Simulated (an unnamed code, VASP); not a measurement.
# WO2 in two plane-wave programs, part 3 of 3

One calculation is typed for both programs; each brings its own data sets. How far apart do they land? The cell is taken from a series of runs on this material, whose earlier steps may have relaxed, scaled, displaced or heated it; both programs get it as it stands.

VASP 6.6.1 and the unnamed code.

So far: The structure; the unnamed code: zone-centre phonons, LDA, pair 1; VASP: zone-centre phonons, LDA, pair 1; Differences.

## 5. VASP: zone-centre phonons, LDA, pair 2

Level of this step: LDA, no spin polarisation; plane waves and PAW (W, O) (VASP).

Second derivatives magnify differences that forces hide, and they need a tight electronic threshold.

INCAR

```
SYSTEM = WO2
PREC = Accurate
ENCUT = 600
EDIFF = 1E-08
NELM = 120
ISMEAR = 0
SIGMA = 0.01
LREAL = .FALSE.
ALGO = Normal
GGA = PW92
NBANDS = 15
LASPH = .TRUE.
LORBIT = 11
LWAVE = .FALSE.
LCHARG = .FALSE.
ISIF = 2
IBRION = 8
GGA_COMPAT = .FALSE.
EFERMI = MIDGAP
NELMDL = -8
KPAR = 2
```

POSCAR

```
WO2
1.0
    2.8206532517      0.0000000000      0.0000000000
   -1.4103266258      2.4185716547      0.0000000000
    0.0000000000      0.0000000000     28.7000000000
W O
1 2
Direct
    0.3330653649      0.6661307298      0.3484320557
    0.6668006508      0.3336013017      0.3906659405
    0.6668006508      0.3336013017      0.3061981710
```

KPOINTS

```
Automatic mesh
0
Gamma
12 12 1
0 0 0
```

Potentials, in the order of the species: W and O (LDA family, release 64).

The run is started by

```
> mpirun -np 2 vasp_std
```

Numbers of over 12 decimals in the logs are rounded to 6 here.

The log of the run:

```text
[banner, memory and clock lines left out]
running    2 mpi-ranks, on    1 nodes
[...]
[... a notice as in an earlier step ...]

 LDA part: xc-table for (Slater(with rela. corr.)+PW92), standard interpolation
 POSCAR, INCAR and KPOINTS ok, starting setup
[...]
entering main loop
       N       E                     dE             d eps       ncg     rms          rms(c)
DAV:   1     0.176483226731E+03    0.17648E+03   -0.70488E+03  1298   0.985E+02
DAV:   2    -0.128844528344E+02   -0.18937E+03   -0.17298E+03  2182   0.215E+02
DAV:   3    -0.356967672502E+02   -0.22812E+02   -0.22526E+02  1843   0.979E+01
DAV:   4    -0.360548642093E+02   -0.35810E+00   -0.35666E+00  1558   0.146E+01
[...]
DAV:  24    -0.315963660593E+02   -0.36994E-07   -0.92334E-10  1282   0.116E-04    0.284E-05
DAV:  25    -0.315963660776E+02   -0.18330E-07   -0.42329E-10  1170   0.887E-05    0.967E-06
DAV:  26    -0.315963660862E+02   -0.86438E-08   -0.36319E-11  1317   0.445E-05
   1 F= -.31596366E+02 E0= -.31596366E+02  d E =0.000000E+00
[...]
RMM:   9    -0.344294214576E+00   -0.32314E-06   -0.17269E-08  2328   0.954E-05    0.445E-05
RMM:  10    -0.344294407007E+00   -0.19243E-06    0.15385E-09  2298   0.296E-05    0.888E-06
RMM:  11    -0.344294399329E+00    0.76773E-08   -0.52262E-09  2273   0.138E-05    0.314E-06
 first order change of Fermi-energy  -0.47175E-01
 force on displaced ion       2 direction 2 :  -0.000 -14.634  -0.349
 Linear response progress:
  Degree of freedom:   6/  6
       N       E                     dE             d eps       ncg     rms          rms(c)
RMM:   1    -0.417453027809E+00   -0.41745E+00    0.25462E-01  2532   0.430E+00
RMM:   2    -0.403185638075E+00    0.14267E-01   -0.75554E-03  2004   0.729E-01    0.649E-01
RMM:   3    -0.403387038223E+00   -0.20140E-03   -0.29075E-03  2149   0.366E-01    0.344E-01
RMM:   4    -0.404146293671E+00   -0.75926E-03   -0.92404E-04  2184   0.172E-01    0.195E-01
[...]
RMM:  17    -0.403965689289E+00    0.15937E-06   -0.18198E-08  2322   0.676E-05    0.275E-06
RMM:  18    -0.403965640008E+00    0.49281E-07    0.55160E-09  2268   0.337E-05    0.136E-06
RMM:  19    -0.403965644701E+00   -0.46928E-08   -0.10879E-08  2260   0.141E-05    0.737E-07
 first order change of Fermi-energy  -0.18544E+01
 force on displaced ion       2 direction 3 :  -0.000  -0.341 -29.181
 Linear response finished
```

From OUTCAR (step 5):

```text
  Total       -0.9635870     -0.1907532      0.3395283     -0.0000000      0.0000000      0.0000000
  in kB       -7.8851684     -1.5609605      2.7784079     -0.0000000      0.0000000      0.0000000
  external PRESSURE =      -2.2225737 kB  Pullay stress =       0.0000000 kB

 POSITION                                       TOTAL-FORCE (eV/Angst)
 -----------------------------------------------------------------------------------
      0.00000      1.61108     10.00000        -0.000000     -0.011088      0.000000
      1.41033      0.80684     11.21211         0.000000      0.005544      0.176208
      1.41033      0.80684      8.78789         0.000000      0.005544     -0.176208
 -----------------------------------------------------------------------------------
    total drift:                                0.000000      0.000032     -0.000012

[... 2 further parts left out ...]
```

## 6. The unnamed code: zone-centre phonons, LDA, pair 2

The same cell, functional (in two slightly different forms) and mesh now go to the unnamed code, which takes its cutoff from its data sets.

The cell is taken from a series of runs on this material, whose earlier steps may have relaxed, scaled, displaced or heated it; both programs get it as it stands.

input.yaml

```yaml
crystal:
  lattice:
    - [2.8206532517, 0.0, 0.0]
    - [-1.4103266258, 2.4185716547, 0.0]
    - [0.0, 0.0, 28.7]
  atoms:
    - { symbol: W, position: [0.3330653649, 0.6661307298, 0.3484320557] }
    - { symbol: O, position: [0.6668006509, 0.3336013017, 0.3906659405] }
    - { symbol: O, position: [0.6668006509, 0.3336013017, 0.306198171] }
  periodic: [true, true, false]
kpoints:
  mp_grid: { grid: [12, 12, 1] }
hamiltonian:
  xc: lda
  pseudopotentials: { kind: paw, paw: { folder: soft_1 }, xc_functional: pbe }
scf:
  occupations: { method: fixed }
output:
  eigenvalues: true
phonons:
  method: dfpt
```

The run is started by

```
> dft run input.yaml --threads 4 --pin off --max-ram 16384MiB --backend cpu --events-out ev --progress --plain --runs-dir out
```

The log of the run:

```text
[...]
Crystal: 3 atoms, lattice volume = 195.790 Å³
Basis set: ecut = 420 eV, 3863 PW (Γ), exchange–correlation on 40×40×384 points (8 copies of the dense FFT grid, shifted against one another)
Bands: 17, of which v1, the nominal top of the filled ones, is band 13 counted from 1 (12 counted from 0)
Symmetry: 4 space group operations
[...]
k-point 2: bands = [... 9 lower, -12.0463, -11.8287, -9.8690, -7.4174, -4.4579, -3.9904, -3.8236, -2.9120]
  k-point 42: bands = [... 9 lower, -11.6865, -11.5501, -10.1079, -8.7640, -4.2680, -2.4801, -2.3964, -1.4176]
[...]
ASR residual: 4.745e-4 → 0.000e0 eV/Å²; symmetrization residual: 6.272e-6 eV/Å²
[...]
ASR residual per site (eV/Å²): 1.80e-4 4.74e-4 4.74e-4
  Γ frequencies (cm⁻¹): 0.00 0.00 0.00 494.58 498.42 500.77 506.66 713.70 727.81
[...]
[key lines of the parts left out:]
SCF converged after 10 iterations
Free energy (F): -11242.158864 eV
Fermi energy:    -6.495423 eV
```

It took 31 s on 4 threads of Arm Neoverse V2, shared host; peak memory 0.73 GiB.

## 7. Side by side

What differs besides the data sets and the points named for the pairs above, as far as they apply: the data sets hold 26 valence electrons in the unnamed code (on its PAW soft_1 files) and 18 in VASP. Total energies have different zeros and are not compared.

Compared:

```tsv
quantity	unnamed code	VASP	difference
optical mode 1 (cm⁻¹)	494.6	509.7	-2.96 %
optical mode 2 (cm⁻¹)	498.4	513.8	-3.00 %
optical mode 3 (cm⁻¹)	500.8	517.3	-3.19 %
optical mode 4 (cm⁻¹)	506.7	523.1	-3.14 %
optical mode 5 (cm⁻¹)	713.7	722.4	-1.21 %
optical mode 6 (cm⁻¹)	727.8	740.0	-1.65 %
```

Modes are paired by rising frequency, not by their patterns, so a pair may set unlike modes beside each other; they are those without the splitting of longitudinal modes. Where the cell holds vacuum, a pressure given here is an average over it and none of the material.

## 8. What came out

| Property | Result |
| --- | --- |
| r.m.s. difference of the optical zone-centre modes, each program's sorted by frequency (zone-centre phonons, LDA, pair 1) | 15 cm⁻¹ |
| difference in optical mode 3 to 4 (zone-centre phonons, LDA, pair 1) | -3.2 % |
| r.m.s. difference of the optical zone-centre modes, each program's sorted by frequency (zone-centre phonons, LDA, pair 2) | 14 cm⁻¹ |
| difference in optical mode 3 (zone-centre phonons, LDA, pair 2) | -3.2 % |

In words: The r.m.s. difference of the optical zone-centre modes, each program's sorted by frequency is 15 cm⁻¹ (zone-centre phonons, LDA, pair 1). The data sets hold unlike numbers of valence electrons (26 in the unnamed code and 18 in VASP), so part of the differences may come from the potentials. Among the rows given in per cent, the largest difference of the zone-centre phonons, LDA, pair 1 pair is in optical mode 3 to 4, -3.2 %. Among the rows given in per cent, the largest difference of the zone-centre phonons, LDA, pair 2 pair is in optical mode 3, -3.2 %. How closely two codes agree says nothing of how well the functional describes the real material.

[Lines on the potential files, build, host, timing and source positions are cut from VASP's logs without a mark.]

[Logs are printed without paths, hosts, clocks, repeated set-up lines and the standing remarks that a program may print on its own settings, such as how far it seeks lower states.]

[Hosts, paths, dates, database ids (printed as entryN), source tags and the programs' standing remarks are cut or masked in the printed files.]

[VASP runs that did not converge can be left out without a line of their own.]
